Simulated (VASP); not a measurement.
All values below come from PBE GGA, VASP's PBE PAW potentials (set 64) (plane waves; VASP 6.6.1).

The input files of a VASP run:

INCAR:
```
ALGO = Normal
EDIFF = 1E-7
ENCUT = 480
GGA = PE
ISIF = 2
ISMEAR = 0
LASPH = .TRUE.
LCHARG = .FALSE.
LMAXMIX = 4
LREAL = .FALSE.
LWAVE = .FALSE.
NELM = 100
PREC = Accurate
SIGMA = 0.05
SYSTEM = SnTe
```

File KPOINTS:
```
Automatic
0
G
  8 8 8
0 0 0
```

File POSCAR:
```
SnTe
1
   -0.0240167013     3.2022268377     3.2022268377
    3.2022268377    -0.0240167013     3.2022268377
    3.1782101364     3.1782101364     0.0000000000
Sn Te
1 1
Direct
  0.0000000000   0.0000000000   0.0000000000
  0.5000000000   0.5000000000   0.5000000000
```

POTCAR, in this order: Sn_d Te (PBE.64 set). Program: vasp_std.

The resulting files:

**OSZICAR**
```
       N       E                     dE             d eps       ncg     rms          rms(c)
DAV:   1     0.118578127131E+03    0.11858E+03   -0.93179E+03  2666   0.153E+03
DAV:   2     0.247242492952E+01   -0.11611E+03   -0.11407E+03  2768   0.352E+02
DAV:   3    -0.736554396898E+01   -0.98380E+01   -0.97544E+01  3518   0.954E+01
DAV:   4    -0.761816778727E+01   -0.25262E+00   -0.25244E+00  2952   0.169E+01
DAV:   5    -0.762929052942E+01   -0.11123E-01   -0.11123E-01  3780   0.333E+00    0.410E+00
DAV:   6    -0.756144167736E+01    0.67849E-01   -0.17224E-01  3212   0.305E+00    0.260E+00
DAV:   7    -0.756247861401E+01   -0.10369E-02   -0.58677E-02  3298   0.135E+00    0.867E-01
DAV:   8    -0.756320708162E+01   -0.72847E-03   -0.72967E-03  2978   0.811E-01    0.164E-01
DAV:   9    -0.756330941607E+01   -0.10233E-03   -0.63732E-04  3386   0.266E-01    0.395E-02
DAV:  10    -0.756332849837E+01   -0.19082E-04   -0.83221E-05  2828   0.792E-02    0.237E-02
DAV:  11    -0.756333699617E+01   -0.84978E-05   -0.34862E-05  2954   0.478E-02    0.203E-02
DAV:  12    -0.756333689116E+01    0.10500E-06   -0.20545E-06  3338   0.941E-03    0.103E-02
DAV:  13    -0.756333643104E+01    0.46012E-06   -0.34139E-07  2960   0.414E-03    0.288E-03
DAV:  14    -0.756333639398E+01    0.37060E-07   -0.28766E-07  2214   0.626E-03
   1 F= -.75633364E+01 E0= -.75632113E+01  d E =-.250233E-03
```

File OUTCAR:
```
------------------------ aborting loop because EDIFF is reached ----------------------------------------
  FORCE on cell =-STRESS in cart. coord.  units (eV):
  Direction    XX          YY          ZZ          XY          YZ          ZX
  --------------------------------------------------------------------------------------
  Total        0.0469304      0.0469304      0.0427423      0.0729145      0.0000000      0.0000000
  in kB        1.1449939      1.1449939      1.0428137      1.7789455      0.0000000      0.0000000
  external PRESSURE =       1.1109338 kB  Pullay stress =       0.0000000 kB
  volume of cell :       65.67
      direct lattice vectors                 reciprocal lattice vectors
    -0.024016701  3.202226838  3.202226838    -0.154979001  0.154979001  0.156141343
     3.202226838 -0.024016701  3.202226838     0.154979001 -0.154979001  0.156141343
     3.178210136  3.178210136  0.000000000     0.157321253  0.157321253 -0.156141343
 POSITION                                       TOTAL-FORCE (eV/Angst)
 -----------------------------------------------------------------------------------
      0.00000      0.00000      0.00000         0.000000     -0.000000     -0.000000
      3.17821      3.17821      3.20223        -0.000000      0.000000      0.000000
 -----------------------------------------------------------------------------------
    total drift:                                0.000000     -0.000000     -0.000000
  FREE ENERGIE OF THE ION-ELECTRON SYSTEM (eV)
  ---------------------------------------------------
  free  energy   TOTEN  =        -7.5633363940 eV

  energy  without entropy=       -7.5630861614  energy(sigma->0) =       -7.56321128
```
(Selected blocks of OUTCAR.)

The compound is SnTe in the rock salt structure, which distorts at low temperature. This cell was strained or had an atom moved on purpose.
